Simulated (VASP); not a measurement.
# K3SCl (Pm-3m) in VASP: notebook

The runs below take K3SCl through single point, with PBE, HSE06.

Program: VASP 6.6.1. These are calculated values, not measurements. Logs are shortened: lines on timing, memory, paths and dates and some standing lists are left out, and cuts for length are marked.

### Step 1. The cell of the first run

The structure is cubic, space group Pm-3m (No. 221). Conventional cell: a = 5.970 Å, b = 5.970 Å, c = 5.970 Å, α = 90.00°, β = 90.00°, γ = 90.00°. Within 5.5 Å of Cl (site symmetry m-3m) lie 12 K at 4.22 Å and 8 S at 5.17 Å. Within 3.9 Å of S (site symmetry m-3m) lie 6 K at 2.98 Å. K (site symmetry 4/mmm) has 2 S at 2.98 Å within 3.9 Å.

### Step 2. Single point, PBE

INCAR reads:

```
SYSTEM = K3SCl
PREC = Accurate ; ENCUT = 520
EDIFF = 1E-7 ; ISMEAR = 0
SIGMA = 0.01 ; LREAL = .FALSE.
LASPH = .TRUE. ; NELM = 100
ALGO = Normal ; ISIF = 2
LWAVE = .FALSE. ; LCHARG = .FALSE.
GGA = PE ; NBANDS = 28
LUSENCCL = .FALSE.
```

KPOINTS reads:

```
Automatic mesh
0
G
  2 2 2
  0 0 0
```

POSCAR reads:

```
K3SCl
1.0
    5.9699615649      0.0000000000      0.0000000000
    0.0000000000      5.9699615649      0.0000000000
    0.0000000000      0.0000000000      5.9699615649
Cl S K
1 1 3
Direct
    0.0000000000      0.0000000000      0.0000000000
    0.5000000000      0.5000000000      0.5000000000
    0.5000000000      0.5000000000      0.0000000000
    0.5000000000      0.0000000000      0.5000000000
    0.0000000000      0.5000000000      0.5000000000
```

Potentials or basis: VASP PAW PBE potentials, release 64 (Cl, S, K_sv).

Launch:

```
$ cat potpaw_PBE.64/Cl/POTCAR potpaw_PBE.64/S/POTCAR potpaw_PBE.64/K_sv/POTCAR > POTCAR
$ mpirun -np 1 vasp_std > vasp.out
```

OUTCAR:

```text
SYSTEM = K3SCl
   PREC = Accurate
   ENCUT = 520
   EDIFF = 1E-7
   ISMEAR = 0
   LREAL = .FALSE.
   LASPH = .TRUE.
   NELM = 100
   ISIF = 2
   GGA = PE

 ion  position               nearest neighbor table
   1  0.000  0.000  0.000-
   2  0.500  0.500  0.500-   3 2.98   4 2.98   5 2.98   3 2.98   4 2.98   5 2.98
   3  0.500  0.500  0.000-   2 2.98   2 2.98
   4  0.500  0.000  0.500-   2 2.98   2 2.98
   5  0.000  0.500  0.500-   2 2.98   2 2.98

  LATTYP: Found a simple cubic cell.
 ALAT       =     5.9699615649

  Lattice vectors:

 A1 = (   5.9699615649,   0.0000000000,   0.0000000000)
 A2 = (   0.0000000000,   5.9699615649,   0.0000000000)
 A3 = (   0.0000000000,   0.0000000000,   5.9699615649)

Analysis of symmetry for initial positions (statically):
=====================================================================
 Subroutine PRICEL returns:
 Original cell was already a primitive cell.

 Routine SETGRP: Setting up the symmetry group for a
 simple cubic supercell.

 Subroutine GETGRP returns: Found 48 space group operations
 (whereof 48 operations were pure point group operations)
 out of a pool of 48 trial point group operations.

The static configuration has the point symmetry O_h .

Analysis of symmetry for dynamics (positions and initial velocities):
=====================================================================
 Subroutine PRICEL returns:
 Original cell was already a primitive cell.

 Routine SETGRP: Setting up the symmetry group for a
 simple cubic supercell.

 Subroutine GETGRP returns: Found 48 space group operations
 (whereof 48 operations were pure point group operations)
 out of a pool of 48 trial point group operations.

The dynamic configuration has the point symmetry O_h .

 Subroutine INISYM returns: Found 48 space group operations
 (whereof 48 operations are pure point group operations),
 and found     1 'primitive' translations

----------------------------------------------------------------------------------------

                                     Primitive cell

  volume of cell :     212.7721

  direct lattice vectors                    reciprocal lattice vectors
     5.969961565  0.000000000  0.000000000     0.167505266  0.000000000  0.000000000
     0.000000000  5.969961565  0.000000000     0.000000000  0.167505266  0.000000000
     0.000000000  0.000000000  5.969961565     0.000000000  0.000000000  0.167505266

  length of vectors
     5.969961565  5.969961565  5.969961565     0.167505266  0.167505266  0.167505266

  position of ions in fractional coordinates (direct lattice)
     0.000000000  0.000000000  0.000000000
     0.500000000  0.500000000  0.500000000
     0.500000000  0.500000000  0.000000000
     0.500000000  0.000000000  0.500000000
     0.000000000  0.500000000  0.500000000

  ion indices of the primitive-cell ions
   primitive index   ion index
                 1           1
                 2           2
                 3           3
                 4           4
                 5           5

----------------------------------------------------------------------------------------

 KPOINTS: Automatic mesh

Automatic generation of k-mesh.
 Grid dimensions read from file:
 generate k-points for:    2    2    2

 Generating k-lattice:

  Cartesian coordinates                     Fractional coordinates (reciprocal lattice)
     0.083752633  0.000000000  0.000000000     0.500000000  0.000000000  0.000000000
     0.000000000  0.083752633  0.000000000     0.000000000  0.500000000  0.000000000
     0.000000000  0.000000000  0.083752633     0.000000000  0.000000000  0.500000000

  Length of vectors
     0.083752633  0.083752633  0.083752633

  Shift w.r.t. Gamma in fractional coordinates (k-lattice)
     0.000000000  0.000000000  0.000000000

 Subroutine IBZKPT returns following result:
 ===========================================

 Found      4 irreducible k-points:

 Following reciprocal coordinates:
            Coordinates               Weight
  0.000000  0.000000  0.000000      1.000000
  0.500000  0.000000  0.000000      3.000000
  0.500000  0.500000  0.000000      3.000000
  0.500000  0.500000  0.500000      1.000000
   k-points           NKPTS =      4   k-points in BZ     NKDIM =      4   number of bands    NBANDS=     28
   number of dos      NEDOS =    301   number of ions     NIONS =      5
   total plane-waves  NPLWV = 110592
   dimension x,y,z NGX =    48 NGY =   48 NGZ =   48
   dimension x,y,z NGXF=    96 NGYF=   96 NGZF=   96
   ions per type =               1   1   3
   NGX,Y,Z   is equivalent  to a cutoff of  13.37, 13.37, 13.37 a.u.
   NGXF,Y,Z  is equivalent  to a cutoff of  26.73, 26.73, 26.73 a.u.
 SYSTEM =  K3SCl
   PREC   = accura    normal or accurate (medium, high low for compatibility)
   ISTART =      0    job   : 0-new  1-cont  2-samecut
   ICHARG =      2    charge: 1-file 2-atom 10-const
   ISPIN  =      1    spin polarized calculation?
   LNONCOLLINEAR =      F non collinear calculations
   LSORBIT =      F    spin-orbit coupling
   LASPH  =      T    aspherical Exc in radial PAW
   ENCUT  =  520.0 eV  38.22 Ry    6.18 a.u.  11.10 11.10 11.10*2*pi/ulx,y,z
   NELM   =    100;   NELMIN=  2; NELMDL= -5     # of ELM steps
   EDIFF  = 0.1E-06   stopping-criterion for ELM
   LREAL  =      F    real-space projection
   EDIFFG = 0.1E-05   stopping-criterion for IOM
   NSW    =      0    number of steps for IOM
   IBRION =     -1    ionic relax: 0-MD 1-quasi-New 2-CG
   NFREE  =      0    steps in history (QN), initial steepest desc. (CG)
   ISIF   =      2    stress and relaxation
   ISYM   =      2    0-nonsym 1-usesym 2-fastsym
   POTIM  = 0.5000    time-step for ionic-motion
   TEBEG  =    0.0;   TEEND  =   0.0 temperature during run
   PSTRESS=    0.0 pullay stress
   NELECT =      40.0000    total number of electrons
   NUPDOWN=      -1.0000    fix difference up-down
   EMIN   =  10.00;   EMAX   =-10.00  energy-range for DOS
   EFERMI =   0.00;   METHOD = LEGACY
   ISMEAR =     0;   SIGMA  =   0.01  broadening in eV -4-tet -1-fermi 0-gaus
   EFERMI_NEDOS =   21; number of points for ismear=-14 and -15
   IALGO  =     38    algorithm
   IMIX   =      4    mixing-type and parameters
     AMIX     =   0.40;   BMIX     =  1.00
     AMIX_MAG =   1.60;   BMIX_MAG =  1.00
  volume/ion in A,a.u.               =      42.55       287.17
  Fermi-wavevector in a.u.,A,eV,Ry     =   0.937828  1.772238 11.966620  0.879522
  Thomas-Fermi vector in A             =   2.064979
   LORBIT       =      0    0 simple, 1 ext, 2 COOP (PROOUT), +10 PAW based schemes
   GGA     = PE    functional components
   LHFCALC =     F    Hartree Fock is set to
   AEXX    =    0.0000 exact exchange contribution
   IVDW    =     0    specifies the selected vdW correction
   LEPSILON=     F    determine dielectric tensor
   LRPA    =     F    only Hartree local field effects (RPA)
 non-spin polarized calculation
 Gauss-broadening in eV      SIGMA  =   0.01
  energy-cutoff  :      520.00
  volume of cell :      212.77
 maximum number of plane-waves:      5832
 NGX is ok and might be reduce to    48
   NGX = 23   NGY = 23   NGZ = 23

 number of electron      39.9999993 magnetization

 Free energy of the ion-electron system (eV)
  ---------------------------------------------------
  ext. energy  EPLUGINS =         0.00000000
  ---------------------------------------------------
  free energy    TOTEN  =       -15.21643990 eV

  energy without entropy =      -15.21643990  energy(sigma->0) =      -15.21643990

 E-fermi :  -0.7457     XC(G=0):  -6.3724

 val. band max:       -0.7995282098   @ k =   0.0000   0.0000   0.0000
 cond. band min:       0.9891456001   @ k =   0.0000   0.0000   0.0000
 fundamental gap:      1.7886738098
 Fermi energy:        -0.7456552918

 k-point     1 :       0.0000    0.0000    0.0000
  band No.  band energies     occupation
      1     -30.5446      2.00000
      2     -30.5266      2.00000
      3     -30.5266      2.00000
      4     -14.2246      2.00000
      5     -14.1463      2.00000
      6     -14.1463      2.00000
      7     -14.1463      2.00000
      8     -14.0996      2.00000
      9     -14.0996      2.00000
     10     -14.0996      2.00000
     11     -13.9051      2.00000
     12     -13.9051      2.00000
     13     -13.9051      2.00000
     14     -10.6275      2.00000
     15      -2.6080      2.00000
     16      -2.6080      2.00000
     17      -2.6080      2.00000
     18      -0.7995      2.00000
     19      -0.7995      2.00000
     20      -0.7995      2.00000
     21       0.9891      0.00000
     22       3.2997      0.00000
     23       3.2997      0.00000
     24       4.0774      0.00000
     25       4.0774      0.00000
     26       4.0774      0.00000
     27       6.2935      0.00000
     28       6.2935      0.00000

 k-point     2 :       0.5000    0.0000    0.0000
  band No.  band energies     occupation
      1     -30.5386      2.00000
      2     -30.5324      2.00000
      3     -30.5265      2.00000
      4     -14.2628      2.00000
      5     -14.1240      2.00000
      6     -14.1240      2.00000
      7     -14.1109      2.00000
      8     -14.1109      2.00000
      9     -14.1016      2.00000
     10     -14.0841      2.00000
     11     -14.0037      2.00000
     12     -13.9159      2.00000
     13     -13.9159      2.00000
     14     -10.4294      2.00000
     15      -2.7453      2.00000
     16      -2.6082      2.00000
     17      -2.6082      2.00000
     18      -1.5272      2.00000
     19      -0.8797      2.00000
     20      -0.8797      2.00000
     21       2.4173      0.00000
     22       2.6205      0.00000
     23       4.0938      0.00000
     24       4.4140      0.00000
     25       4.5038      0.00000
     26       4.5038      0.00000
     27       5.4018      0.00000
     28       5.7074      0.00000

 k-point     3 :       0.5000    0.5000    0.0000
  band No.  band energies     occupation
      1     -30.5325      2.00000
      2     -30.5324      2.00000
      3     -30.5324      2.00000
      4     -14.2727      2.00000
      5     -14.1458      2.00000
      6     -14.1146      2.00000
      7     -14.1135      2.00000
      8     -14.1135      2.00000
      9     -14.1106      2.00000
     10     -14.1106      2.00000
     11     -14.0578      2.00000
     12     -13.9295      2.00000
     13     -13.8462      2.00000
     14     -10.2459      2.00000
     15      -2.7420      2.00000
     16      -2.7420      2.00000
     17      -2.6111      2.00000
     18      -1.4938      2.00000
     19      -1.4938      2.00000
     20      -0.9355      2.00000
     21       3.0286      0.00000
     22       3.5779      0.00000
     23       3.7046      0.00000
     24       3.7046      0.00000
     25       4.5079      0.00000
     26       4.5079      0.00000
     27       5.5171      0.00000
     28       5.5196      0.00000

 k-point     4 :       0.5000    0.5000    0.5000
  band No.  band energies     occupation
      1     -30.5323      2.00000
      2     -30.5323      2.00000
      3     -30.5323      2.00000
      4     -14.2761      2.00000
      5     -14.2206      2.00000
      6     -14.1673      2.00000
      7     -14.1673      2.00000
      8     -14.1673      2.00000
      9     -14.0577      2.00000
     10     -14.0577      2.00000
     11     -14.0577      2.00000
     12     -13.8460      2.00000
     13     -13.8460      2.00000
     14     -10.0739      2.00000
     15      -2.6726      2.00000
     16      -2.6726      2.00000
     17      -2.6726      2.00000
     18      -1.6085      2.00000
     19      -1.6085      2.00000
     20      -1.6085      2.00000
     21       3.8669      0.00000
     22       4.0463      0.00000
     23       4.0463      0.00000
     24       4.0463      0.00000
     25       4.1824      0.00000
     26       4.1824      0.00000
     27       4.1824      0.00000
     28       5.9737      0.00000

------------------------ aborting loop because EDIFF is reached ----------------------------------------

  FORCE on cell =-STRESS in cart. coord.  units (eV):
  Direction    XX          YY          ZZ          XY          YZ          ZX
  --------------------------------------------------------------------------------------
  -------------------------------------------------------------------------------------
  Total        0.2235605      0.2235605      0.2235605     -0.0000000      0.0000000     -0.0000000
  in kB        1.6834148      1.6834148      1.6834148     -0.0000000      0.0000000     -0.0000000
  external PRESSURE =       1.6834148 kB  Pullay stress =       0.0000000 kB

 VOLUME and BASIS-vectors are now :
 -----------------------------------------------------------------------------
  energy-cutoff  :      520.00
  volume of cell :      212.77
      direct lattice vectors                 reciprocal lattice vectors
     5.969961565  0.000000000  0.000000000     0.167505266  0.000000000  0.000000000
     0.000000000  5.969961565  0.000000000     0.000000000  0.167505266  0.000000000
     0.000000000  0.000000000  5.969961565     0.000000000  0.000000000  0.167505266

 POSITION                                       TOTAL-FORCE (eV/Angst)
 -----------------------------------------------------------------------------------
      0.00000      0.00000      0.00000         0.000000      0.000000      0.000000
      2.98498      2.98498      2.98498         0.000000      0.000000      0.000000
      2.98498      2.98498      0.00000         0.000000      0.000000      0.000000
      2.98498      0.00000      2.98498         0.000000      0.000000      0.000000
      0.00000      2.98498      2.98498         0.000000      0.000000      0.000000
 -----------------------------------------------------------------------------------
    total drift:                                0.000000      0.000000     -0.000000

  FREE ENERGIE OF THE ION-ELECTRON SYSTEM (eV)
  ---------------------------------------------------
  free  energy   TOTEN  =       -15.2164398985 eV

  energy  without entropy=      -15.2164398985  energy(sigma->0) =      -15.21643990
```

Run time: 19 s. Hardware: 1 × NVIDIA H100 80GB with 1 thread of AMD EPYC 7R13 (Zen 3), shared host; peak memory 1.3 GiB.

What came out:

```yaml
Free_energy: -15.2164 eV
Pressure: 0.2 GPa
Band_gap_on_the_k_mesh: 1.79 eV
```

Caveat: the k points lie up to 0.53 Å⁻¹ apart.

### Step 3. Single point, HSE06

POSCAR is that of step 2.

INCAR.step1 reads:

```
  PREC = Accurate
  ENCUT = 520
  EDIFF = 1E-5
  ISMEAR = 0
  SIGMA = 0.01
  LREAL = F
  LASPH = T
  NELM = 80
  ALGO = Normal
  ISIF = 2
  LWAVE = T
  LCHARG = F
  NBANDS = 28
  GGA = PE
  LUSENCCL = F
```

INCAR.step2 reads:

```
  PREC = Accurate
  ENCUT = 520
  EDIFF = 1E-6
  ISMEAR = 0
  SIGMA = 0.01
  LREAL = F
  LASPH = T
  NELM = 80
  ALGO = Normal
  ISIF = 2
  LWAVE = F
  LCHARG = F
  GGA = PE
  LHFCALC = T
  HFSCREEN = 0.2079
  PRECFOCK = Fast
  NBANDS = 28
  ISTART = 1
  LUSENCCL = F
```

KPOINTS reads:

```
Automatic mesh
0
Gamma
  2 2 2
```

Potentials or basis: VASP PAW PBE potentials, release 64 (Cl, S, K_sv).

Launch:

```
$ cat potpaw_PBE.64/Cl/POTCAR potpaw_PBE.64/S/POTCAR potpaw_PBE.64/K_sv/POTCAR > POTCAR
$ cp INCAR.step1 INCAR
$ mpirun -np 1 vasp_std > vasp.out
$ cp INCAR.step2 INCAR
$ mpirun -np 1 vasp_std > vasp.out
```

Run time: 94 s. Hardware: 1 × NVIDIA H100 80GB with 1 thread of AMD EPYC 7R13 (Zen 3), shared host; peak memory 1.3 GiB.

The run converged. Its results:

```
Free energy            : -17.6718 eV
Pressure               : 0.0 GPa
Band gap on the k mesh : 2.75 eV
```

Levels at points of the mesh, in eV from the valence-band top:
| k point | band 16 | band 17 | band 18 | band 19 | band 20 | band 21 | band 22 | band 23 | band 24 | band 25 |
| --- | --- | --- | --- | --- | --- | --- | --- | --- | --- | --- |
| (0.00, 0.00, 0.00) | -2.05 | -2.05 | 0.00 | 0.00 | 0.00 | 2.75 | 5.12 | 5.12 | 6.03 | 6.03 |
| (0.50, 0.00, 0.00) | -2.05 | -2.05 | -0.74 | -0.08 | -0.08 | 4.20 | 4.43 | 5.91 | 6.41 | 6.44 |
| (0.50, 0.50, 0.00) | -2.17 | -2.05 | -0.71 | -0.71 | -0.13 | 4.79 | 5.42 | 5.56 | 5.56 | 6.40 |
| (0.50, 0.50, 0.50) | -2.11 | -2.11 | -0.82 | -0.82 | -0.82 | 5.79 | 5.96 | 5.96 | 5.96 | 5.97 |

Caveat: the k points lie up to 0.53 Å⁻¹ apart; the PAW data sets were made with another functional, which shifts forces and pressure a little.
